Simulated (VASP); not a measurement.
Computed with RPBE GGA, VASP's PBE PAW potentials (set 64) (plane waves; VASP).

A VASP calculation is set up with these files.

File KPOINTS:
```
Regular mesh
0
G
  7 7 7
0 0 0
```

POSCAR:
```
SrTe
1
    0.0000000000     3.4443650644     3.4443650644
    3.4443650644     0.0000000000     3.4443650644
    3.4443650644     3.4443650644     0.0000000000
Sr Te
1 1
Direct
  0.0000000000   0.0000000000   0.0000000000
  0.5000000000   0.5000000000   0.5000000000
```

### INCAR
```
# general
SYSTEM   =  SrTe
PREC     =  Accurate
ENCUT    =  520
LREAL    =  .FALSE.
LASPH    =  .TRUE.

# electronic loop
EDIFF    =  1E-7
NELM     =  100
ALGO     =  Normal
LMAXMIX  =  4

# smearing
ISMEAR   =  0
SIGMA    =  0.05

# functional
GGA      =  RP

# ions
ISIF     =  2

# output
LWAVE    =  .FALSE.
LCHARG   =  .FALSE.
```

POTCAR, in this order: Sr_sv Te (PBE.64 set). Program: vasp_std.

The run wrote:

### OSZICAR
```
       N       E                     dE             d eps       ncg     rms          rms(c)
DAV:   1     0.737075764366E+02    0.73708E+02   -0.70368E+03   480   0.115E+03
DAV:   2    -0.252992810825E+01   -0.76238E+02   -0.71255E+02   580   0.203E+02
DAV:   3    -0.751372661755E+01   -0.49838E+01   -0.49522E+01   708   0.467E+01
DAV:   4    -0.780197340616E+01   -0.28825E+00   -0.28800E+00   744   0.924E+00
DAV:   5    -0.780448730979E+01   -0.25139E-02   -0.25137E-02   672   0.101E+00    0.120E+01
DAV:   6    -0.770374882860E+01    0.10074E+00   -0.24779E-01   596   0.296E+00    0.725E+00
DAV:   7    -0.772841194435E+01   -0.24663E-01   -0.29352E-01   692   0.369E+00    0.117E+00
DAV:   8    -0.773241205799E+01   -0.40001E-02   -0.30504E-02   572   0.969E-01    0.295E-01
DAV:   9    -0.773294472401E+01   -0.53267E-03   -0.11345E-03   652   0.269E-01    0.115E-01
DAV:  10    -0.773365525461E+01   -0.71053E-03   -0.77778E-04   580   0.188E-01    0.214E-02
DAV:  11    -0.773373644657E+01   -0.81192E-04   -0.95682E-05   604   0.626E-02    0.243E-02
DAV:  12    -0.773375090517E+01   -0.14459E-04   -0.31943E-05   592   0.350E-02    0.175E-03
DAV:  13    -0.773375130045E+01   -0.39528E-06   -0.11616E-06   688   0.579E-03    0.151E-03
DAV:  14    -0.773375140635E+01   -0.10590E-06   -0.10645E-07   572   0.214E-03    0.696E-04
DAV:  15    -0.773375140564E+01    0.70895E-09   -0.85860E-08   512   0.171E-03
   1 F= -.77337514E+01 E0= -.77337514E+01  d E =-.142172E-19
```

**OUTCAR**
```
------------------------ aborting loop because EDIFF is reached ----------------------------------------
  FORCE on cell =-STRESS in cart. coord.  units (eV):
  Direction    XX          YY          ZZ          XY          YZ          ZX
  --------------------------------------------------------------------------------------
  Total       -0.4052826     -0.4052826     -0.4052826      0.0000000     -0.0000000      0.0000000
  in kB       -7.9453140     -7.9453140     -7.9453140      0.0000000     -0.0000000      0.0000000
  external PRESSURE =      -7.9453140 kB  Pullay stress =       0.0000000 kB
  volume of cell :       81.73
      direct lattice vectors                 reciprocal lattice vectors
     0.000000000  3.444365064  3.444365064    -0.145164636  0.145164636  0.145164636
     3.444365064  0.000000000  3.444365064     0.145164636 -0.145164636  0.145164636
     3.444365064  3.444365064  0.000000000     0.145164636  0.145164636 -0.145164636
 POSITION                                       TOTAL-FORCE (eV/Angst)
 -----------------------------------------------------------------------------------
      0.00000      0.00000      0.00000        -0.000000      0.000000     -0.000000
      3.44437      3.44437      3.44437         0.000000     -0.000000      0.000000
 -----------------------------------------------------------------------------------
    total drift:                                0.000000      0.000000      0.000000
  FREE ENERGIE OF THE ION-ELECTRON SYSTEM (eV)
  ---------------------------------------------------
  free  energy   TOTEN  =        -7.7337514056 eV

  energy  without entropy=       -7.7337514056  energy(sigma->0) =       -7.73375141
```
(Selected blocks of OUTCAR.)

The compound is SrTe in the rock salt structure. This cell is one point of a volume scan, at 1.03 of the reference volume.
